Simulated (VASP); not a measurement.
# 2H-WTe2 monolayer and its bilayer

Aim: relax 2H-WTe2 monolayer, place its levels against the vacuum, then find how two sheets stack and bind.

Calculated with VASP 6.6.1; optB86b-vdW, no spin polarisation; plane waves and PAW (W, Te), in the first sound run; inputs show where later runs differ.

This is a report of a sequence of runs, with most program output left out.

## 1. The starting structure

The cell holds 3 atoms: 1 W and 2 Te. Cell: a = 3.550 Å, b = 3.550 Å, c = 22.000 Å, α = 90.0°, β = 90.0°, γ = 120.0°. Vacuum lies along c.

## 2. Relaxing the monolayer

The sheet's cell relaxes in its plane with the atoms, while the vacuum is kept.

INCAR

```
SYSTEM = Te2W
PREC = Normal
ENCUT = 350
EDIFF = 1E-06
NELM = 120
ISMEAR = 0
SIGMA = 0.03
LREAL = .FALSE.
ALGO = Normal
GGA = MK
AGGAC = 0
LUSE_VDW = .TRUE.
PARAM1 = 0.1234
PARAM2 = 1
LASPH = .TRUE.
NBANDS = 15
LORBIT = 11
LWAVE = .FALSE.
LCHARG = .FALSE.
KPAR = 4
IBRION = 2
NSW = 50
ISIF = 3
EDIFFG = -0.015
POTIM = 0.4
IDIPOL = 3
LDIPOL = .TRUE.
DIPOL = 0.5 0.5 0.5
LATTICE_CONSTRAINTS = .TRUE. .TRUE. .FALSE.
```

POSCAR

```
Te2W
1.0
    3.5500000000      0.0000000000      0.0000000000
   -1.7750000000      3.0743901834      0.0000000000
    0.0000000000      0.0000000000     22.0000000000
W Te
1 2
Direct
    0.3333333333      0.6666666667      0.5000000000
    0.6666666667      0.3333333333      0.4179545455
    0.6666666667      0.3333333333      0.5820454545
```

KPOINTS

```
Automatic mesh
0
Gamma
12 12 1
0 0 0
```

Potentials, in the order of the species: W and Te (PBE family, release 64).

Run with:

```bash
> mpirun -np 4 vasp_std
```

It took 2.8 min on 4 MPI ranks of Intel Xeon Platinum 8259CL at 2.50GHz (Skylake/Cascade Lake), shared host; peak memory 1.5 GiB; 10 min of CPU time.

This run has no spin polarisation, although W can carry a moment. The gap is read on the k-mesh alone, so it is an upper bound where the band edges lie off the mesh. The PAW data sets were made with PBE, which is usual practice but a small mismatch for other functionals. The data set W keeps the semicore shell frozen, which is cheaper and a little less accurate. The run keeps the 12 symmetry operations of its start, so it cannot find a distortion of lower symmetry.

Step by step:

| step | energy less that of the first step (eV) | largest force (eV/Å) | pressure (GPa) | volume (Å³) |
| --- | --- | --- | --- | --- |
| 1 | 0.0000 | 0.0748 | -0.15 | 240.11 |
| 2 | -0.0026 | 0.1507 | 0.15 | 237.41 |
| 3 | -0.0026 | 0.1488 | 0.15 | 237.47 |
| 4 | -0.0040 | 0.0688 | 0.06 | 237.00 |
| 5 | -0.0043 | 0.0034 | -0.01 | 236.57 |

| cell as run | before | after | change |
| --- | --- | --- | --- |
| a (Å) | 3.550 | 3.524 | -0.7 % |
| b (Å) | 3.550 | 3.524 | -0.7 % |

The atoms that moved most (Å, along periodic axes as changes of fractional coordinates times the final cell, across vacuum about the mean position):

| atom | dx | dy | dz | length |
| --- | --- | --- | --- | --- |
| Te3 | 0.000 | 0.000 | 0.016 | 0.016 |
| Te2 | 0.000 | 0.000 | -0.016 | 0.016 |

The relaxed structure:

```xyz
3
Lattice="3.5237 0.0000 0.0000 -1.7619 3.0517 0.0000 0.0000 0.0000 22.0000" Properties=species:S:1:pos:R:3
W     0.0000    2.0344   11.0000
Te    1.7619    1.0172    9.1792
Te    1.7619    1.0172   12.8208
```

Numbers from this step:

| Item | Value |
| --- | --- |
| electronic steps | 45 |
| electrons | 18 |
| free energy (TOTEN) | -13.51 eV |
| Fermi energy | -0.9435 eV |
| metallic | no |
| dipole moment | 0, 0, 0 e·Å |
| gap on the k-mesh | 1.142 eV |
| least direct gap on the k-mesh | 1.142 eV |

The run ended after 5 ionic steps, 0.004 eV below its first step, once forces and stress met EDIFFG = -0.015.

## 3. A second relaxation

The plane waves were chosen for the start cell, so the relaxation is repeated from its end.

INCAR: that of step 2 with these lines changed.

```diff
@@ -21,3 +21,3 @@
 IBRION = 2
-NSW = 50
+NSW = 30
 ISIF = 3
```

POSCAR

```
Te2W
1.0
    3.5237480787      0.0000000000      0.0000000000
   -1.7618740393      3.0516553527      0.0000000000
    0.0000000000      0.0000000000     22.0000000000
W Te
1 2
Direct
    0.3333333333      0.6666666667      0.5000000000
    0.6666666667      0.3333333333      0.4172379917
    0.6666666667      0.3333333333      0.5827620083
```

KPOINTS is that of step 2.

Run with:

```bash
> mpirun -np 4 vasp_std
```

It took 65 s on 4 MPI ranks; peak memory 1.5 GiB; 4 min of CPU time.

Little changed from the start: no atom moved by 0.005 Å and no cell edge by 0.1 %.

This step gave:

```yaml
electronic_steps: 21
fermi_energy: -0.9415 eV
```

The start already met the threshold, so nothing moved.

## 4. Vacuum level and density of states

A static run writes the electrostatic potential without exchange and correlation (LVHAR), which is flat in the vacuum and gives the level to count from. The dipole correction cancels the field that unlike faces would set up across the vacuum.

INCAR

```
SYSTEM = Te2W
PREC = Normal
ENCUT = 350
EDIFF = 1E-06
NELM = 120
ISMEAR = 0
SIGMA = 0.03
LREAL = .FALSE.
ALGO = Fast
GGA = MK
AGGAC = 0
LUSE_VDW = .TRUE.
PARAM1 = 0.1234
PARAM2 = 1
LASPH = .TRUE.
NBANDS = 15
LORBIT = 11
LWAVE = .FALSE.
LCHARG = .TRUE.
IDIPOL = 3
LDIPOL = .TRUE.
DIPOL = 0.5 0.5 0.5
LVHAR = .TRUE.
LVACPOTAV = .TRUE.
NEDOS = 1500
LELF = .TRUE.
```

POSCAR is that of step 3.

KPOINTS is that of step 3.

KPOINTS_OPT

```
Line mode
14
Line-mode
Reciprocal
  0.00000000   0.00000000   0.00000000 GAMMA
  0.50000000   0.00000000   0.00000000 M

  0.50000000   0.00000000   0.00000000 M
  0.33333333   0.33333333   0.00000000 K

  0.33333333   0.33333333   0.00000000 K
  0.00000000   0.00000000   0.00000000 GAMMA
```

Run with:

```bash
> mpirun -np 4 vasp_std
```

Wall time 44 s (4 MPI ranks); peak memory 0.96 GiB; 2.6 min of CPU time.

This step gave:

```
electronic steps                                  : 30
Fermi energy                                      : -0.9473 eV
least gap on mesh and path                        : 1.142 eV
least direct gap on mesh and path                 : 1.142 eV
vacuum levels                                     : 3.786, 3.786 eV
ionisation potentials of the upper and lower face : 4.862, 4.862 eV
electron affinities of the upper and lower face   : 3.720, 3.720 eV
```

The electronic bands at the labelled points (eV, zero at the valence-band top; v1 is the highest filled band, c1 the lowest empty one):

| point | v4 | v3 | v2 | v1 | c1 | c2 | c3 | c4 |
| --- | --- | --- | --- | --- | --- | --- | --- | --- |
| Γ | -1.77 | -0.85 | -0.85 | -0.59 | 3.15 | 3.15 | 3.41 | 3.41 |
| 0.46 of the way | -1.67 | -1.32 | -1.19 | -0.85 | 1.61 | 2.36 | 2.37 | 3.69 |
| M | -2.42 | -1.84 | -0.97 | -0.44 | 1.78 | 2.07 | 2.95 | 3.44 |
| 0.54 of the way | -2.93 | -2.57 | -1.81 | -0.28 | 1.59 | 2.37 | 2.53 | 3.65 |
| K | -3.21 | -3.14 | -1.90 | 0.00 | 1.14 | 2.04 | 2.87 | 4.20 |
| 0.54 of the way | -2.49 | -1.55 | -0.99 | -0.66 | 1.42 | 2.03 | 2.15 | 3.68 |
| Γ | -1.77 | -0.85 | -0.85 | -0.59 | 3.15 | 3.15 | 3.41 | 3.41 |

Of the projections kept (W, Te), the largest for each band there; the rest of the weight can lie on other orbitals:

| point | v4 | v3 | v2 | v1 | c1 | c2 | c3 | c4 |
| --- | --- | --- | --- | --- | --- | --- | --- | --- |
| Γ | W 0.79 | W 0.76 | W 0.76 | W 0.87 | Te 0.70 | Te 0.70 | Te 0.68 | Te 0.68 |
| M | W 0.63 | Te 0.60 | W 0.76 | Te 0.77 | W 0.96 | W 0.94 | W 0.78 | W 0.58 |
| K | Te 0.81 | Te 0.60 | Te 0.54 | W 0.86 | W 0.97 | W 0.77 | W 0.83 | W 0.64 |
| Γ | W 0.79 | W 0.76 | W 0.76 | W 0.87 | Te 0.70 | Te 0.70 | Te 0.68 | Te 0.68 |

Zero at the Fermi level. Table of planar average of the electrostatic potential by height:

height (Å), planar average of the electrostatic potential (eV) and a bar from the least value:
```
        0        4.7 ##############################
        1        4.7 ##############################
        2        4.7 ##############################
        3        4.7 ##############################
        4        4.7 ##############################
        5        4.7 ##############################
        6        4.7 ##############################
        7        4.6 ##############################
        8        2.2 ###########################
        9      -17.4 
       10       -5.6 ################
       11       -7.2 ##############
       12       -5.6 ################
       13      -17.4 
       14        2.2 ###########################
       15        4.6 ##############################
       16        4.7 ##############################
       17        4.7 ##############################
       18        4.7 ##############################
       19        4.7 ##############################
       20        4.7 ##############################
       21        4.7 ##############################
```

Density of states in the PAW spheres, an atom over height of the layer and energy from the Fermi level.

Ten even steps from '0' (0.00 states/eV) to '9' (1.76 states/eV), each cell a mean:
```
000
000
151
292
151
393
363
141
252
242
232
242
111
232
121
121
010
000
000
000
000
000
```
Columns: height of the layer (Å) from 9.2 to 12.8; rows upwards: energy from the Fermi level (eV) from -7.9 to 0.5.

ELF in the ca plane at fractional y = 0.333, with atoms of Te within 0.2 Å of it. It is the smooth field of the valence electrons, not physical close to the nuclei.

Ten even steps from '0' (0.00) to '9' (0.93), each cell a mean:
```
00000000000002478998887532478889987521000000
00000000000024789998777532577789999752000000
00000000000125799997567522476569999863110000
00000000002125799997677522577679999852110000
00000000000113589998887532578889998642100000
00000000000001246788776422367788764210000000
00000000000000001234443222234443211000000000
00000000000000000122332112123322100000000000
00000000000000123566665322246666542100000000
```
Columns run along c (16.0 Å, from fractional 0.09 to 0.82 of the cell), rows up along a (3.5 Å). Atoms in or near the plane, at fractional coordinates: Te at (0.42, 0.67), Te at (0.58, 0.67).

Valence density in the ca plane at fractional y = 0.333, with atoms of Te within 0.2 Å of it. It is the smooth field of the valence electrons, not physical close to the nuclei.

Values in e/Å³, 5 rows by 16 columns, each cell a mean:
```
 0.00  0.00  0.00  0.00  0.00  0.05  0.37  0.44  0.33  0.28  0.45  0.41  0.09  0.00  0.00  0.00
 0.00  0.00  0.00  0.00  0.00  0.08  0.40 -0.01  0.34  0.28  0.12  0.30  0.14  0.01  0.00  0.00
 0.00  0.00  0.00  0.00  0.00  0.05  0.38  0.42  0.33  0.28  0.44  0.42  0.09  0.00  0.00  0.00
 0.00  0.00  0.00  0.00  0.00  0.02  0.12  0.25  0.27  0.28  0.26  0.16  0.03  0.00  0.00  0.00
 0.00  0.00  0.00  0.00  0.00  0.02  0.11  0.23  0.26  0.28  0.24  0.14  0.03  0.00  0.00  0.00
```
Columns run along c (16.0 Å, from fractional 0.09 to 0.82 of the cell), rows up along a (3.5 Å). Atoms in or near the plane, at fractional coordinates: Te at (0.42, 0.67), Te at (0.58, 0.67).

The map of layer states is cut here 0.5 eV above the Fermi level, so it leaves out the states above that.

The vacuum level lies 4.86 eV above the highest filled level at the upper face; both faces agree, as the slab has next to no dipole.

The program found no field-free point at its default tolerance, but its printed level agrees with the flat part of the planar average.

## 5. The slab in a field, field -0.1

A field across the slab, with the atoms held, gives the electronic response: the dipole changes linearly with the field, and the energy has a linear term from the slab's own dipole and a quadratic one from its polarisability.

INCAR: that of step 4 with these lines changed.

```diff
@@ -18,3 +18,4 @@
 LWAVE = .FALSE.
-LCHARG = .TRUE.
+LCHARG = .FALSE.
+KPAR = 4
 IDIPOL = 3
@@ -22,5 +23,2 @@
 DIPOL = 0.5 0.5 0.5
-LVHAR = .TRUE.
-LVACPOTAV = .TRUE.
-NEDOS = 1500
-LELF = .TRUE.
+EFIELD = -0.1
```

POSCAR is that of step 4.

KPOINTS is that of step 4.

Run with:

```bash
> mpirun -np 4 vasp_std
```

Elapsed: 78 s, on 4 MPI ranks; peak memory 1.5 GiB; 4.9 min of CPU time.

This step gave:

| Quantity | Value |
| --- | --- |
| electronic steps | 26 |
| Fermi energy | -0.9453 eV |
| dipole moment | 0, 0, -0.03775 e·Å |

VASP counts the dipole in electrons times Å, so a positive number points the physical dipole along −c. A positive EFIELD is likewise a physical field along −c.

Energy at zero smearing: -13.50774 eV.

## 6. The slab in a field, field 0.1

INCAR: that of step 5 with these lines changed.

```diff
@@ -23,2 +23,2 @@
 DIPOL = 0.5 0.5 0.5
-EFIELD = -0.1
+EFIELD = 0.1
```

POSCAR is that of step 5.

KPOINTS is that of step 5.

Run with:

```bash
> mpirun -np 4 vasp_std
```

It took 77 s on 4 MPI ranks; peak memory 1.5 GiB.

This step gave:

* Fermi energy: -0.9445 eV
* dipole moment: 0, 0, 0.03775 e·Å

Energy at zero smearing: -13.50774 eV.

## 7. With spin-orbit coupling

This step: optB86b-vdW, spin-orbit coupling, no spin polarisation; plane waves and PAW (W, Te) (VASP 6.6.1).

For heavy elements spin-orbit coupling shifts the highest filled levels.

INCAR: that of step 6 with these lines changed.

```diff
@@ -15,4 +15,8 @@
 LASPH = .TRUE.
-NBANDS = 15
-LORBIT = 11
+LNONCOLLINEAR = .TRUE.
+MAGMOM = 0 0 0 0 0 0 0 0 0
+NBANDS = 30
+GGA_COMPAT = .FALSE.
+LSORBIT = .TRUE.
+LMAXMIX = 4
 LWAVE = .FALSE.
@@ -23,2 +27 @@
 DIPOL = 0.5 0.5 0.5
-EFIELD = 0.1
```

POSCAR is that of step 6.

KPOINTS is that of step 6.

KPOINTS_OPT is that of step 4.

Run with:

```bash
> mpirun -np 4 vasp_ncl
```

Wall time 4.3 min (4 MPI ranks); peak memory 2.7 GiB.

This step gave:

```yaml
electronic_steps: 23
free_energy_toten: -13.88 eV
fermi_energy: -0.6516 eV
least_gap_on_mesh_and_path: 0.8239 eV
least_direct_gap_on_mesh_and_path: 0.8239 eV
dipole_moment: 0, 0, 0 e·Å
```

On-site spin-orbit energy by atom:

| atom | on-site spin-orbit energy (eV) |
| --- | --- |
| W1 | -0.344 |
| Te2 | -0.202 |
| Te3 | -0.202 |

The electronic bands at the labelled points (eV, zero at the valence-band top; v1 is the highest filled band, c1 the lowest empty one):

| point | v4 | v3 | v2 | v1 | c1 | c2 | c3 | c4 |
| --- | --- | --- | --- | --- | --- | --- | --- | --- |
| Γ | -0.88 | -0.88 | -0.68 | -0.68 | 2.53 | 2.53 | 2.90 | 2.90 |
| 0.46 of the way | -1.33 | -1.33 | -1.02 | -1.02 | 1.36 | 1.36 | 2.03 | 2.03 |
| M | -1.25 | -1.25 | -0.64 | -0.64 | 1.42 | 1.42 | 1.88 | 1.88 |
| 0.54 of the way | -2.07 | -2.07 | -0.71 | -0.33 | 1.23 | 1.41 | 1.87 | 2.20 |
| K | -2.23 | -2.15 | -0.48 | 0.00 | 0.82 | 0.88 | 1.80 | 1.81 |
| 0.54 of the way | -1.52 | -1.08 | -0.95 | -0.75 | 1.16 | 1.17 | 1.73 | 1.76 |
| Γ | -0.88 | -0.88 | -0.68 | -0.68 | 2.53 | 2.53 | 2.90 | 2.90 |

On this path the gap is direct, 0.82 eV, with the valence top at K and the conduction bottom at K.

## 8. A rigid stacking

This step: optB86b-vdW, no spin polarisation; plane waves and PAW (W, Te) (VASP 6.6.1).

System of this step: bilayer of 2H-WTe2 monolayer. The cell holds 6 atoms: 2 W and 4 Te. Cell: a = 3.524 Å, b = 3.524 Å, c = 27.383 Å, α = 90.0°, β = 90.0°, γ = 120.0°. upper sheet same orientation, shifted by (0.00, 0.00). Vacuum lies along c.

Two rigid sheets are set at a typed distance in several high-symmetry stackings, to find where to start. The upper sheet is shifted or turned in the plane and never flipped over.

INCAR

```
SYSTEM = Te2W
PREC = Normal
ENCUT = 350
EDIFF = 1E-05
NELM = 120
ISMEAR = 0
SIGMA = 0.03
LREAL = .FALSE.
ALGO = Fast
GGA = MK
AGGAC = 0
LUSE_VDW = .TRUE.
PARAM1 = 0.1234
PARAM2 = 1
LASPH = .TRUE.
NBANDS = 24
LORBIT = 11
LWAVE = .FALSE.
LCHARG = .FALSE.
KPAR = 4
IDIPOL = 3
LDIPOL = .TRUE.
DIPOL = 0.5 0.5 0.5
```

POSCAR

```
Te2W
1.0
    3.5237480787      0.0000000000      0.0000000000
   -1.7618740393      3.0516553527      0.0000000000
    0.0000000000      0.0000000000     27.3830567304
W Te
2 4
Direct
    0.3333333300      0.6666666700      0.3769032900
    0.3333333300      0.6666666700      0.6230967100
    0.6666666700      0.3333333300      0.3104109300
    0.6666666700      0.3333333300      0.4433956500
    0.6666666700      0.3333333300      0.5566043500
    0.6666666700      0.3333333300      0.6895890700
```

KPOINTS is that of step 7.

Run with:

```bash
> mpirun -np 4 vasp_std
```

The job ended after 95 s (4 MPI ranks; peak memory 1.7 GiB).

Numbers from this step:

```
electronic steps               : 18
electrons                      : 36
free energy (TOTEN)            : -26.58 eV
Fermi energy                   : 1.811 eV
gap on the k-mesh              : 0.5624 eV
least direct gap on the k-mesh : 1.060 eV
```

Force by atom:

| atom | x (eV/Å) | y (eV/Å) | z (eV/Å) | size |
| --- | --- | --- | --- | --- |
| W1 | 0.00 | 0.00 | -0.31 | 0.31 |
| W2 | 0.00 | 0.00 | 0.31 | 0.31 |
| Te3 | 0.00 | 0.00 | -0.02 | 0.02 |
| Te4 | 0.00 | 0.00 | -1.53 | 1.53 |
| Te5 | 0.00 | 0.00 | 1.53 | 1.53 |
| Te6 | 0.00 | 0.00 | 0.02 | 0.02 |

Energy at zero smearing: -26.58420 eV.

## 9. A rigid stacking

INCAR is that of step 8.

POSCAR

```
Te2W
1.0
    3.5237480787      0.0000000000      0.0000000000
   -1.7618740393      3.0516553527      0.0000000000
    0.0000000000      0.0000000000     27.3830567304
W Te
2 4
Direct
    0.3333333300      0.6666666700      0.3769032900
    0.6666666700      0.3333333300      0.6230967100
    0.6666666700      0.3333333300      0.3104109300
    0.6666666700      0.3333333300      0.4433956500
    0.0000000000      1.0000000000      0.5566043500
    0.0000000000      1.0000000000      0.6895890700
```

KPOINTS is that of step 8.

Run with:

```bash
> mpirun -np 4 vasp_std
```

Run time: 79 s. Hardware: 4 MPI ranks; peak memory 1.7 GiB.

Energy at zero smearing: -27.23429 eV.

## 10. A rigid stacking

INCAR is that of step 9.

POSCAR: that of step 9 with these lines changed.

```diff
@@ -12,3 +12,3 @@
     0.6666666700      0.3333333300      0.4433956500
-    0.0000000000      1.0000000000      0.5566043500
-    0.0000000000      1.0000000000      0.6895890700
+    0.3333333300      0.6666666700      0.5566043500
+    0.3333333300      0.6666666700      0.6895890700
```

KPOINTS is that of step 9.

Run with:

```bash
> mpirun -np 4 vasp_std
```

It took 83 s on 4 MPI ranks; peak memory 1.7 GiB; 5.1 min of CPU time.

Energy at zero smearing: -27.25854 eV.

## 11. A rigid stacking

INCAR is that of step 10.

POSCAR

```
Te2W
1.0
    3.5237480787      0.0000000000      0.0000000000
   -1.7618740393      3.0516553527      0.0000000000
    0.0000000000      0.0000000000     27.3830567304
W Te
2 4
Direct
    0.3333333300      0.6666666700      0.3769032900
    0.0000000000      1.0000000000      0.6230967100
    0.6666666700      0.3333333300      0.3104109300
    0.6666666700      0.3333333300      0.4433956500
    0.6666666700      0.3333333300      0.5566043500
    0.6666666700      0.3333333300      0.6895890700
```

KPOINTS is that of step 10.

Run with:

```bash
> mpirun -np 4 vasp_std
```

The job ended after 91 s (4 MPI ranks; peak memory 1.7 GiB; 5.6 min of CPU time).

Energy at zero smearing: -26.64594 eV.

## 12. A rigid stacking

INCAR is that of step 11.

POSCAR

```
Te2W
1.0
    3.5237480787      0.0000000000      0.0000000000
   -1.7618740393      3.0516553527      0.0000000000
    0.0000000000      0.0000000000     27.3830567304
W Te
2 4
Direct
    0.3333333300      0.6666666700      0.3769032900
    0.3333333300      0.6666666700      0.6230967100
    0.6666666700      0.3333333300      0.3104109300
    0.6666666700      0.3333333300      0.4433956500
    1.0000000000      0.0000000000      0.5566043500
    1.0000000000      0.0000000000      0.6895890700
```

KPOINTS is that of step 11.

Run with:

```bash
> mpirun -np 4 vasp_std
```

The job ended after 87 s (4 MPI ranks; peak memory 1.7 GiB).

Energy at zero smearing: -27.16813 eV.

(Part 1 of 2 ends here.)

[Lines on the potential files, build, host, timing and source positions are cut from VASP's logs without a mark.]

[Logs are printed without paths, hosts, clocks, repeated set-up lines and the standing remarks that a program may print on its own settings, such as how far it seeks lower states.]

[Hosts, paths, dates, database ids (printed as entryN), source tags and the programs' standing remarks are cut or masked in the printed files.]

[Runs that stopped without an error message from VASP are left out.]

[In band tables of VASP the shares of atoms and orbitals are scaled to a sum of 1 inside the atoms' spheres.]
